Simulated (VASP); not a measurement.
```yaml
crystal:
  lattice:
    - [4.57578, 0.00000, 0.00000]
    - [-2.28789, 3.96274, 0.00000]
    - [0.00000, 0.00000, 6.56418]
  atoms:
    - { symbol: Si, position: [0.16415, 0.83585, 0.83333] }
    - { symbol: Si, position: [0.32830, 0.16415, 0.16667] }
    - { symbol: Si, position: [0.16415, 0.32830, 0.50000] }
    - { symbol: Si, position: [0.83585, 0.16415, 0.83333] }
    - { symbol: Si, position: [0.67170, 0.83585, 0.16667] }
    - { symbol: Si, position: [0.83585, 0.67170, 0.50000] }
    - { symbol: Mo, position: [0.50000, 0.00000, 0.50000] }
    - { symbol: Mo, position: [0.50000, 0.50000, 0.83333] }
    - { symbol: Mo, position: [0.00000, 0.50000, 0.16667] }
```

Computed with PBEsol GGA, VASP's PBE PAW potentials (set 64) (plane waves; VASP). Settings: 400 eV cut-off, 6×6×4 Γ-centred mesh, tetrahedra with Blöchl corrections, potentials Si Mo_sv.

Question: Tabulate the total density of states (states/eV per cell) against energy (eV; zero at the valence-band maximum or, without a gap, the Fermi level).

Answer: 
```json
[
 {"E (eV)": "-9.96", "DOS (states/eV)": "1.67"},
 {"E (eV)": "-9.66", "DOS (states/eV)": "2.92"},
 {"E (eV)": "-9.26", "DOS (states/eV)": "1.27"},
 {"E (eV)": "-8.96", "DOS (states/eV)": "0.86"},
 {"E (eV)": "-8.56", "DOS (states/eV)": "3.17"},
 {"E (eV)": "-8.26", "DOS (states/eV)": "1.45"},
 {"E (eV)": "-7.86", "DOS (states/eV)": "3.63"},
 {"E (eV)": "-7.56", "DOS (states/eV)": "2.08"},
 {"E (eV)": "-7.16", "DOS (states/eV)": "1.24"},
 {"E (eV)": "-6.86", "DOS (states/eV)": "1.75"},
 {"E (eV)": "-6.47", "DOS (states/eV)": "4.83"},
 {"E (eV)": "-6.17", "DOS (states/eV)": "2.85"},
 {"E (eV)": "-5.77", "DOS (states/eV)": "2.44"},
 {"E (eV)": "-5.47", "DOS (states/eV)": "4.57"},
 {"E (eV)": "-5.17", "DOS (states/eV)": "2.53"},
 {"E (eV)": "-4.77", "DOS (states/eV)": "4.34"},
 {"E (eV)": "-4.47", "DOS (states/eV)": "2.41"},
 {"E (eV)": "-4.07", "DOS (states/eV)": "5.83"},
 {"E (eV)": "-3.77", "DOS (states/eV)": "6.71"},
 {"E (eV)": "-3.37", "DOS (states/eV)": "9.99"},
 {"E (eV)": "-3.07", "DOS (states/eV)": "12.3"},
 {"E (eV)": "-2.68", "DOS (states/eV)": "6.71"},
 {"E (eV)": "-2.38", "DOS (states/eV)": "6.66"},
 {"E (eV)": "-1.98", "DOS (states/eV)": "2.10"},
 {"E (eV)": "-1.68", "DOS (states/eV)": "2.39"},
 {"E (eV)": "-1.28", "DOS (states/eV)": "5.42"},
 {"E (eV)": "-0.98", "DOS (states/eV)": "2.23"},
 {"E (eV)": "-0.68", "DOS (states/eV)": "3.40"},
 {"E (eV)": "-0.28", "DOS (states/eV)": "0.41"},
 {"E (eV)": "0.02", "DOS (states/eV)": "0.01"},
 {"E (eV)": "0.42", "DOS (states/eV)": "2.54"},
 {"E (eV)": "0.72", "DOS (states/eV)": "6.16"},
 {"E (eV)": "1.12", "DOS (states/eV)": "7.62"}
]
```
The table stops at 1.12 eV because the run held only 39 bands for 66 electrons, too few to cover the empty states higher up. The 6×6×4 mesh is coarse for a density of states: much of the jump from one row to the next is sampling noise, and only the broad shape (the large maximum near -3 eV and the deep minimum around zero) should be read from it.
Within 2 eV below the valence-band maximum the largest weight inside VASP's projection spheres is Mo d.

The structure comes from a computed database's Si2Mo entry (P6_222); how it stands against other phases isn't given here. It was relaxed first.
